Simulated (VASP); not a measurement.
VASP runs on MnSb (NiAs type) share one base input (PBE GGA, plane waves, VASP's PBE PAW potentials (set 64)) and change the settings named in each case.

**POSCAR**
```
MnSb
1.0
  2.1063000000  -3.6482190000   0.0000000000
  2.1063000000   3.6482190000   0.0000000000
  0.0000000000   0.0000000000   5.9058000000
Mn Sb
2 2
Cart
  0.0000000000   0.0000000000   2.9529000000
  0.0000000000   0.0000000000   0.0000000000
  2.1063000000   1.2160754321   1.4764500000
  2.1063000000  -1.2160754321   4.4293500000
```

File KPOINTS:
```
K-points
0
Gamma
  8 8 5
```

**INCAR**
```
# general
SYSTEM =MnSb
PREC   =Accurate
ENCUT  =400
LREAL  =.False.
LASPH  =.True.

# electronic loop
EDIFF  =1E-6
NELM   =100
ALGO   =Normal
LMAXMIX=4

# smearing
ISMEAR =1
SIGMA  =0.1

# functional
GGA    =PE

# spin
ISPIN  =2
MAGMOM =2*3.6 2*0.0

# ions
ISIF   =2

# output
LWAVE  =.False.
LCHARG =.False.
LORBIT =10
```

POTCAR, in this order: Mn_pv Sb (PBE.64 set). Program: vasp_std.

```
change                                                                              E(σ→0) (eV/atom)  pressure (GPa)  moment (μB)    −TS (eV)
----------------------------------------------------------------------------------  ----------------  --------------  -----------  ----------
base run                                                                                     -6.5485           -5.37         7.08     -0.0004
LDAU = .TRUE., LDAUJ = 0 0, LDAUL = 2 -1, LDAUTYPE = 2, LDAUU = 1.0 0                        -6.2577           -3.03         7.40     -0.0012
LDAU = .TRUE., LDAUJ = 0 0, LDAUL = 2 -1, LDAUTYPE = 2, LDAUU = 2.0 0                        -6.0084      (withheld)   (withheld)      0.0007
LDAU = .TRUE., LDAUJ = 0 0, LDAUL = 2 -1, LDAUTYPE = 2, LDAUU = 3.0 0                        -5.7910            1.77         7.99     -0.0007
LDAU = .TRUE., LDAUJ = 0 0, LDAUL = 2 -1, LDAUTYPE = 2, LDAUU = 4.0 0                        -5.5982            3.45         8.14      0.0013
LDAU = .TRUE., LDAUJ = 0 0, LDAUL = 2 -1, LDAUTYPE = 2, LDAUU = 5.0 0                        -5.4243            4.79         8.18      0.0018
LDAU = .TRUE., LDAUJ = 0 0, LDAUL = 2 -1, LDAUTYPE = 2, LDAUU = 6.0 0                        -5.2654            6.05         8.23     -0.0001
LDAU = .TRUE., LDAUJ = 0 0, LDAUL = 2 -1, LDAUTYPE = 2, LDAUU = 8.0 0                        -4.9890      (withheld)   (withheld)     -0.0023
LDAU = .TRUE., LDAUJ = 0 0, LDAUL = 2 -1, LDAUTYPE = 2, LDAUU = 5.0 0, LMAXMIX = 2           -5.4243            4.79         8.18      0.0018
```

**Question.** Fill in the missing entries.

**Answer.** 
- LDAU = .TRUE., LDAUJ = 0 0, LDAUL = 2 -1, LDAUTYPE = 2, LDAUU = 2.0 0, pressure (GPa): -0.13
- LDAU = .TRUE., LDAUJ = 0 0, LDAUL = 2 -1, LDAUTYPE = 2, LDAUU = 2.0 0, moment (μB): 7.82
- LDAU = .TRUE., LDAUJ = 0 0, LDAUL = 2 -1, LDAUTYPE = 2, LDAUU = 8.0 0, pressure (GPa): 8.33
- LDAU = .TRUE., LDAUJ = 0 0, LDAUL = 2 -1, LDAUTYPE = 2, LDAUU = 8.0 0, moment (μB): 8.38

Energies of different potentials or functionals have different zeros. The moments were started parallel, and other spin orders were not tried in this run. Unless said otherwise, spin-orbit coupling is left out, though it shifts the bands of the heavy elements here. The base run's pressure lies -0.36 GPa from that at 750 eV (Pulay error).

Left out are runs that ran out of time, are held back, or changed the cell or the kind of run, fixed moments of cells without a moment, rows past the twelfth, gaps on odd meshes, pressures of charged cells and columns that move by less than the noise.

The compound is MnSb in the NiAs type structure. The cell was not relaxed at this level.
